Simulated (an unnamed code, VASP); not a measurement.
# Fe (Fe wire along [110], 17 atoms a period) in two plane-wave programs, part 2 of 3

Aim: how closely do two programs agree when they are given the same cell, functional and k mesh? Of the first pair: The structure shown is the start of the unnamed-code relaxation below; VASP solves that cell, so the two are compared at the walk's first step.

VASP 6.6.1 and the unnamed code.

So far: Starting point; the unnamed code: relaxation, PBE.

## Step 3: VASP: single point, PBE, start cell, pair 1

Level of this step: PBE, spin-polarised from a ferromagnetic start; plane waves and PAW (Fe) (VASP).

The same cell, functional, mesh and smearing now go to VASP, with its own data sets.

Lines of VASP's logs that name or quote its potential files are left out.

The input, INCAR:

```
SYSTEM = Fe
PREC = Accurate
ENCUT = 520
EDIFF = 1E-06
NELM = 200
ISMEAR = -1
SIGMA = 0.05
LREAL = .FALSE.
ALGO = Normal
GGA = PE
NBANDS = 119
ISPIN = 2
MAGMOM = 2.78 2.46 2.92 2.38 2.46 2.78 2.79 2.79 2.26 2.51 2.51 2.26 2.79 2.79 2.46 2.92 2.46
LASPH = .TRUE.
LMAXMIX = 4
LORBIT = 11
LWAVE = .FALSE.
LCHARG = .FALSE.
ISIF = 2
GGA_COMPAT = .FALSE.
KPAR = 4
```

The input, POSCAR:

```
Fe
1.0
   12.4600000000      0.0000000000      0.0000000000
    0.0000000000     14.8040000000      0.0000000000
    0.0000000000      0.0000000000      4.0022240000
Fe
17
Direct
    0.2728731942      0.5000151310      0.0000000000
    0.3864365971      0.3648413604      0.0000000000
    0.5000000000      0.2296676235      0.0000000000
    0.5000000000      0.5000151310      0.0000000000
    0.6135634029      0.3648413604      0.0000000000
    0.7271268058      0.5000151310      0.0000000000
    0.2728731942      0.3648413604      0.5000000000
    0.2728731942      0.6351889016      0.5000000000
    0.3864365971      0.5000151310      0.5000000000
    0.5000000000      0.3648413604      0.5000000000
    0.5000000000      0.6351889016      0.5000000000
    0.6135634029      0.5000151310      0.5000000000
    0.7271268058      0.3648413604      0.5000000000
    0.7271268058      0.6351889016      0.5000000000
    0.3864365971      0.6351889016      0.0000000000
    0.5000000000      0.7703626384      0.0000000000
    0.6135634029      0.6351889016      0.0000000000
```

The input, KPOINTS:

```
Automatic mesh
0
Gamma
1 1 20
0 0 0
```

The projector-augmented-wave data sets are Fe (PBE family, release 64).

Run with:

```sh
mpirun -np 4 vasp_std
```

Numbers of over 12 decimals in the logs are rounded to 6 here.

What it wrote:

```text
[banner, memory and clock lines left out]
running    4 mpi-ranks, on    1 nodes
 distrk:  each k-point on    1 cores,    4 groups
 distr:  one band on    1 cores,    1 groups

 POSCAR found type information on POSCAR Fe
 POSCAR found :  1 types and      17 ions
|                                                                             |
|               ----> ADVICE to this user running VASP <----                  |
|                                                                             |
|     You have a (more or less) 'large supercell' and for larger cells it     |
|     might be more efficient to use real-space projection operators.         |
|     Therefore, try LREAL= Auto in the INCAR file.                           |
|     Mind: For very accurate calculation, you might also keep the            |
|     reciprocal projection scheme (i.e. LREAL=.FALSE.).                      |
|                                                                             |

 LDA part: xc-table for (Slater+PW92), standard interpolation
 POSCAR, INCAR and KPOINTS ok, starting setup
 FFT: planning ... GRIDC
 FFT: planning ... GRID_SOFT
 FFT: planning ... GRID
 WAVECAR not read
 entering main loop
       N       E                     dE             d eps       ncg     rms          rms(c)
DAV:   1     0.104325292082E+04    0.10433E+04   -0.51104E+04  5236   0.104E+03
DAV:   2    -0.681669585515E+02   -0.11114E+04   -0.10063E+04  5236   0.267E+02
DAV:   3    -0.137679157687E+03   -0.69512E+02   -0.62456E+02  5693   0.986E+01
DAV:   4    -0.139824298941E+03   -0.21451E+01   -0.21132E+01  5721   0.191E+01
DAV:   5    -0.139863001518E+03   -0.38703E-01   -0.38671E-01  5945   0.202E+00    0.463E+01
DAV:   6    -0.273114730197E+03   -0.13325E+03   -0.20882E+02  8690   0.186E+02    0.151E+02
DAV:   7    -0.126716418825E+03    0.14640E+03   -0.11568E+02  6814   0.921E+01    0.432E+01
DAV:   8    -0.144128454515E+03   -0.17412E+02   -0.62502E+01  6873   0.935E+01    0.846E+01
DAV:   9    -0.128196564879E+03    0.15932E+02   -0.51091E+01  6199   0.455E+01    0.446E+01
DAV:  10    -0.122795358990E+03    0.54012E+01   -0.28372E+01  6902   0.562E+01    0.354E+01
DAV:  11    -0.118899071121E+03    0.38963E+01   -0.12878E+01  6864   0.467E+01    0.285E+01
DAV:  12    -0.120793323629E+03   -0.18943E+01   -0.64283E+00  6371   0.260E+01    0.221E+01
DAV:  13    -0.121232565461E+03   -0.43924E+00   -0.26738E+00  6035   0.175E+01    0.187E+01
DAV:  14    -0.121920677422E+03   -0.68811E+00   -0.18278E+00  7318   0.105E+01    0.115E+01
[...]
DAV:  25    -0.122301068350E+03   -0.80353E-03   -0.15840E-03  6747   0.371E-01    0.173E-01
DAV:  26    -0.122301485131E+03   -0.41678E-03   -0.85170E-04  6376   0.221E-01    0.144E-01
DAV:  27    -0.122301875590E+03   -0.39046E-03   -0.42264E-04  5966   0.139E-01    0.836E-02
DAV:  28    -0.122302105430E+03   -0.22984E-03   -0.25691E-04  6109   0.963E-02    0.411E-02
DAV:  29    -0.122302182059E+03   -0.76629E-04   -0.59601E-05  6155   0.536E-02    0.255E-02
DAV:  30    -0.122302198559E+03   -0.16500E-04   -0.25023E-05  5623   0.324E-02    0.120E-02
DAV:  31    -0.122302178683E+03    0.19876E-04   -0.92840E-06  5489   0.159E-02    0.971E-03
DAV:  32    -0.122302179185E+03   -0.50152E-06   -0.31010E-06  5034   0.129E-02
   1 F= -.12230218E+03 E0= -.12224049E+03  d E =-.123381E+00  mag=    47.7068
```

OUTCAR, selected parts (step 3):

```text
ion  position               nearest neighbor table
   1  0.273  0.500  0.000-   9 2.45   9 2.45   2 2.45  15 2.45   4 2.83   7 2.83   7 2.83   8 2.83
                             8 2.83
   2  0.386  0.365  0.000-   7 2.45  10 2.45   7 2.45  10 2.45   3 2.45   1 2.45   4 2.45   5 2.83
                             9 2.83   9 2.83
   3  0.500  0.230  0.000-   2 2.45   5 2.45  10 2.83  10 2.83
   4  0.500  0.500  0.000-   9 2.45  12 2.45   9 2.45  12 2.45   2 2.45   5 2.45  15 2.45  17 2.45
                             1 2.83   6 2.83  10 2.83  10 2.83  11 2.83  11 2.83
   5  0.614  0.365  0.000-  10 2.45  13 2.45  10 2.45  13 2.45   3 2.45   4 2.45   6 2.45   2 2.83
                            12 2.83  12 2.83
   6  0.727  0.500  0.000-  12 2.45  12 2.45   5 2.45  17 2.45   4 2.83  13 2.83  13 2.83  14 2.83
                            14 2.83
   7  0.273  0.365  0.500-   2 2.45   2 2.45   9 2.45  10 2.83   1 2.83   1 2.83
   8  0.273  0.635  0.500-  15 2.45  15 2.45   9 2.45  11 2.83   1 2.83   1 2.83
   9  0.386  0.500  0.500-   1 2.45   4 2.45   1 2.45   4 2.45   7 2.45  10 2.45   8 2.45  11 2.45
                            12 2.83   2 2.83   2 2.83  15 2.83  15 2.83
  10  0.500  0.365  0.500-   2 2.45   5 2.45   2 2.45   5 2.45   9 2.45  12 2.45   3 2.83   3 2.83
                            13 2.83   7 2.83   4 2.83   4 2.83
  11  0.500  0.635  0.500-  15 2.45  17 2.45  15 2.45  17 2.45   9 2.45  12 2.45  16 2.83  16 2.83
                             8 2.83  14 2.83   4 2.83   4 2.83
  12  0.614  0.500  0.500-   4 2.45   6 2.45   4 2.45   6 2.45  10 2.45  13 2.45  11 2.45  14 2.45
                             9 2.83   5 2.83   5 2.83  17 2.83  17 2.83
  13  0.727  0.365  0.500-   5 2.45   5 2.45  12 2.45  10 2.83   6 2.83   6 2.83
  14  0.727  0.635  0.500-  17 2.45  17 2.45  12 2.45  11 2.83   6 2.83   6 2.83
  15  0.386  0.635  0.000-  16 2.45  11 2.45   8 2.45   8 2.45  11 2.45   4 2.45   1 2.45  17 2.83
                             9 2.83   9 2.83
  16  0.500  0.770  0.000-  15 2.45  17 2.45  11 2.83  11 2.83
  17  0.614  0.635  0.000-  16 2.45  14 2.45  11 2.45  11 2.45  14 2.45   6 2.45   4 2.45  15 2.83
                            12 2.83  12 2.83

  LATTYP: Found a simple orthorhombic cell.
 ALAT       =     4.0022240000
 B/A-ratio  =     3.1132690224
 C/A-ratio  =     3.6989433875

 Subroutine GETGRP returns: Found  8 space group operations
 (whereof  4 operations were pure point group operations)

The static configuration has the point symmetry C_2v.
 The point group associated with its full space group is D_2h.

 Found     11 irreducible k-points:

   k-points           NKPTS =     11   k-points in BZ     NKDIM =     11   number of bands    NBANDS=    119

   dimension x,y,z NGX =    96 NGY =  112 NGZ =   30
   dimension x,y,z NGXF=   192 NGYF=  224 NGZF=   60

   ENCUT  =  520.0 eV  38.22 Ry    6.18 a.u.  23.17 27.53  7.44*2*pi/ulx,y,z

   NELECT =     136.0000    total number of electrons

 k-points in reciprocal lattice and weights: Automatic mesh
   0.00000000  0.00000000  0.00000000       0.050
   0.00000000  0.00000000  0.05000000       0.100
   0.00000000  0.00000000  0.10000000       0.100
   0.00000000  0.00000000  0.15000000       0.100
   0.00000000  0.00000000  0.20000000       0.100
   0.00000000  0.00000000  0.25000000       0.100
   0.00000000  0.00000000  0.30000000       0.100
   0.00000000  0.00000000  0.35000000       0.100
   0.00000000  0.00000000  0.40000000       0.100
   0.00000000  0.00000000  0.45000000       0.100
   0.00000000  0.00000000  0.50000000       0.050

 average (electrostatic) potential at core
       1 -50.4303       2 -49.9292       3 -50.4246       4 -50.0588       5 -49.9292
       6 -50.4303       7 -50.3632       8 -50.3632       9 -50.0273      10 -50.1675
      11 -50.1675      12 -50.0273      13 -50.3632      14 -50.3632      15 -49.9292
      16 -50.4246      17 -49.9292

 E-fermi :  -0.9717

 spin component 1
 k-point     1 :       0.0000    0.0000    0.0000
  band No.  band energies     occupation
    ...
     88      -1.5673      0.99999
     89      -1.5566      0.99999
     90      -1.4604      0.99994
     91      -1.3018      0.99865
     92      -1.2635      0.99709
     93      -0.7554      0.01307
     94      -0.5226      0.00013
     95      -0.2843      0.00000
     96      -0.1377      0.00000
     97       0.8376      0.00000
    ...

 k-point     2 :       0.0000    0.0000    0.0500
  band No.  band energies     occupation
    ...
     88      -1.5778      0.99999
     89      -1.5216      0.99998
     90      -1.4549      0.99994
     91      -1.3034      0.99869
     92      -1.2746      0.99767
     93      -0.7420      0.01001
     94      -0.5071      0.00009
     95      -0.2722      0.00000
     96      -0.1114      0.00000
     97       0.8567      0.00000
    ...

 k-point     3 :       0.0000    0.0000    0.1000
  band No.  band energies     occupation
    ...
     88      -1.6396      1.00000
     89      -1.4424      0.99992
     90      -1.4268      0.99989
     91      -1.3049      0.99873
     92      -1.3043      0.99871
     93      -0.7009      0.00442
     94      -0.4608      0.00004
     95      -0.2328      0.00000
     96      -0.0344      0.00000
     97       0.8865      0.00000
    ...

 k-point     4 :       0.0000    0.0000    0.1500
  band No.  band energies     occupation
    ...
     88      -1.6257      1.00000
     89      -1.4303      0.99990
     90      -1.3460      0.99944
     91      -1.3218      0.99909
     92      -1.2995      0.99858
     93      -0.6298      0.00107
     94      -0.3846      0.00001
     95      -0.1574      0.00000
     96       0.0875      0.00000
     97       0.3841      0.00000
    ...

 k-point     5 :       0.0000    0.0000    0.2000
  band No.  band energies     occupation
    ...
     88      -1.5729      0.99999
     89      -1.4228      0.99988
     90      -1.3857      0.99975
     91      -1.2911      0.99832
     92      -1.2162      0.99254
     93      -0.5256      0.00013
     94      -0.2799      0.00000
     95      -0.1703      0.00000
     96      -0.0336      0.00000
     97       0.2565      0.00000
    ...

 k-point     6 :       0.0000    0.0000    0.2500
  band No.  band energies     occupation
    ...
     88      -1.5302      0.99999
     89      -1.4129      0.99985
     90      -1.4119      0.99985
     91      -1.2869      0.99818
     92      -1.1081      0.93876
     93      -0.7035      0.00467
     94      -0.3854      0.00001
     95      -0.1449      0.00000
     96       0.1470      0.00000
     97       0.4507      0.00000
    ...

  Total       -6.4208118    -10.6442259    -12.2802734      0.0000000      0.0000000      0.0000000
  in kB      -13.9348408    -23.1007539    -26.6514048      0.0000000      0.0000000      0.0000000
  external PRESSURE =     -21.2289999 kB  Pullay stress =       0.0000000 kB

  energy-cutoff  :      520.00
  volume of cell :      738.24
      direct lattice vectors                 reciprocal lattice vectors
    12.460000000  0.000000000  0.000000000     0.080256822  0.000000000  0.000000000
     0.000000000 14.804000000  0.000000000     0.000000000  0.067549311  0.000000000
     0.000000000  0.000000000  4.002224000     0.000000000  0.000000000  0.249861077

 POSITION                                       TOTAL-FORCE (eV/Angst)
 -----------------------------------------------------------------------------------
      3.40000      7.40222      0.00000         0.034812     -0.000000     -0.000000
      4.81500      5.40111      0.00000        -0.018409     -0.219600      0.000000
      6.23000      3.40000      0.00000         0.000000      1.584338     -0.000000
      6.23000      7.40222      0.00000         0.000000     -0.000000     -0.000000
      7.64500      5.40111      0.00000         0.018409     -0.219600     -0.000000
      9.06000      7.40222      0.00000        -0.034812     -0.000000     -0.000000
      3.40000      5.40111      2.00111         0.724691      0.592319     -0.000000
      3.40000      9.40334      2.00111         0.724691     -0.592319     -0.000000
      4.81500      7.40222      2.00111        -0.783244     -0.000000     -0.000000
      6.23000      5.40111      2.00111         0.000000     -1.248889     -0.000000
      6.23000      9.40334      2.00111         0.000000      1.248889     -0.000000
      7.64500      7.40222      2.00111         0.783244     -0.000000     -0.000000
      9.06000      5.40111      2.00111        -0.724691      0.592319     -0.000000
      9.06000      9.40334      2.00111        -0.724691     -0.592319      0.000000
      4.81500      9.40334      0.00000        -0.018409      0.219600     -0.000000
      6.23000     11.40445      0.00000         0.000000     -1.584338     -0.000000
      7.64500      9.40334      0.00000         0.018409      0.219600      0.000000
 -----------------------------------------------------------------------------------
    total drift:                                0.000000     -0.000008      0.000000

  FREE ENERGIE OF THE ION-ELECTRON SYSTEM (eV)
  ---------------------------------------------------
  free  energy   TOTEN  =      -122.3021791845 eV

  energy  without entropy=     -122.1787985314  energy(sigma->0) =     -122.24048886

 total charge
# of ion       s       p       d       tot
------------------------------------------
    1        0.447   0.339   6.145   6.931
    2        0.476   0.451   6.253   7.181
    3        0.441   0.148   6.136   6.724
    4        0.488   0.527   6.257   7.272
    5        0.476   0.451   6.253   7.181
    6        0.447   0.339   6.145   6.931
    7        0.452   0.222   6.154   6.829
    8        0.452   0.222   6.154   6.829
    9        0.477   0.524   6.276   7.277
   10        0.463   0.460   6.183   7.106
   11        0.463   0.460   6.183   7.106
   12        0.477   0.524   6.276   7.277
   13        0.452   0.222   6.154   6.829
   14        0.452   0.222   6.154   6.829
   15        0.476   0.451   6.253   7.181
   16        0.441   0.148   6.136   6.724
   17        0.476   0.451   6.253   7.181
--------------------------------------------------
tot          7.857   6.162 105.367 119.386

 magnetization (x)
# of ion       s       p       d       tot
------------------------------------------
    1        0.005  -0.013   2.909   2.902
    2       -0.016  -0.048   2.514   2.449
    3        0.039   0.003   3.094   3.136
    4       -0.010  -0.059   2.595   2.526
    5       -0.016  -0.048   2.514   2.449
    6        0.005  -0.013   2.909   2.902
    7        0.022   0.004   3.002   3.028
    8        0.022   0.004   3.002   3.028
    9       -0.024  -0.061   2.407   2.322
   10       -0.011  -0.049   2.665   2.605
   11       -0.011  -0.049   2.665   2.605
   12       -0.024  -0.061   2.407   2.322
   13        0.022   0.004   3.002   3.028
   14        0.022   0.004   3.002   3.028
   15       -0.016  -0.048   2.514   2.449
   16        0.039   0.003   3.094   3.136
   17       -0.016  -0.048   2.514   2.449
--------------------------------------------------
tot          0.032  -0.475  46.809  46.366

[... 6 further parts left out ...]
```

## Step 4: Comparison

Known differences besides the potentials themselves: VASP starts from the moments at which the unnamed code ended; the data sets hold 272 valence electrons in the unnamed code (on its PAW soft_1 files) and 136 in VASP; the cutoff is 420 eV in the unnamed code and 520 eV in VASP. Total energies have different zeros and are not compared.

Forces on 7 of the 17 atoms, those with the largest forces and the largest differences (eV/Å; atoms numbered as in POSCAR):

| atom | unnamed code x, y, z | VASP x, y, z |
| --- | --- | --- |
| Fe3 | 0.000, 1.582, 0.000 | 0.000, 1.584, 0.000 |
| Fe7 | 0.714, 0.577, 0.000 | 0.725, 0.592, 0.000 |
| Fe8 | 0.714, -0.577, 0.000 | 0.725, -0.592, 0.000 |
| Fe10 | 0.000, -1.268, 0.000 | 0.000, -1.249, 0.000 |
| Fe11 | 0.000, 1.268, 0.000 | 0.000, 1.249, 0.000 |
| Fe13 | -0.714, 0.577, 0.000 | -0.725, 0.592, 0.000 |
| Fe16 | 0.000, -1.582, 0.000 | 0.000, -1.584, 0.000 |

The forces differ by 7.2 meV/Å r.m.s., which is 1.4 % of the r.m.s. force of 0.506 eV/Å (both taken over all components). Moments aren't recorded for both runs of this pair, so they may hold unlike magnetic states.

## Step 5: unnamed code: relaxation, PBE

This run makes the geometry at which the two programs are then compared. The cell compared in this pair holds 696.65 Å³, against 738.24 Å³ for the pair before.

The structure compared here is the end of the unnamed-code relaxation.

This is the run of step 2 again, met here at its other cell.

[end of part 2 of 3]

[Lines on the potential files, build, host, timing and source positions are cut from VASP's logs without a mark.]

[Logs are printed without paths, hosts, clocks, repeated set-up lines and the standing remarks that a program may print on its own settings, such as how far it seeks lower states.]

[Hosts, paths, dates, database ids (printed as entryN), source tags and the programs' standing remarks are cut or masked in the printed files.]

[VASP runs that did not converge can be left out without a line of their own.]
